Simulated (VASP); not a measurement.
Method: PBEsol GGA, VASP's PBE PAW potentials (set 64) (plane waves; VASP).

The input files of a VASP run:

File POSCAR:
```
HgBr2
1
    2.2101062397    -3.4382923332     0.0000000000
    2.2101062397     3.4382923332     0.0000000000
    0.0000000000     0.0000000000    12.6797647615
Hg Br
2 4
Direct
  0.6490295327   0.3509704673   0.8332139819
  0.3509704673   0.6490295327   0.3332139819
  0.6305310408   0.3694689592   0.4603930611
  0.3694689592   0.6305310408   0.9603930611
  0.9295769917   0.0704230083   0.7063929572
  0.0704230083   0.9295769917   0.2063929572
```

**KPOINTS**
```
Automatic mesh
0
Gamma
6 6 2
0 0 0
```

INCAR:
```
! general
SYSTEM  =HgBr2
PREC    =Accurate
ENCUT   =400   ! plane-wave cut-off (eV)
LREAL   =.False.   ! projection in real space or not
LASPH   =.True.   ! aspherical one-centre terms

! electronic loop
EDIFF   =1E-8
NELM    =100
ALGO    =Normal
LMAXMIX =6   ! l cut-off of mixed one-centre charges

! smearing
ISMEAR  =0   ! Gaussian
SIGMA   =0.01   ! width (eV)

! functional
GGA     =PS   ! PBEsol

! output
LWAVE   =.False.
LCHARG  =.False.

! other
LEPSILON=.True.
```

POTCAR, in this order: Hg Br (PBE.64 set). Program: vasp_std.

Question: What will the output report for the number of irreducible k-points (NKPTS), largest plane-wave count, number of space-group operations, FFT grid (NGX, NGY, NGZ)?

Answer: 
```yaml
number of irreducible k-points (NKPTS): 26
largest_plane_wave_count: 3520
number_of_space_group_operations: 4
FFT grid (NGX, NGY, NGZ): 28 × 28 × 84
```

The compound is HgBr2 in the sg36 structure. It was relaxed first.
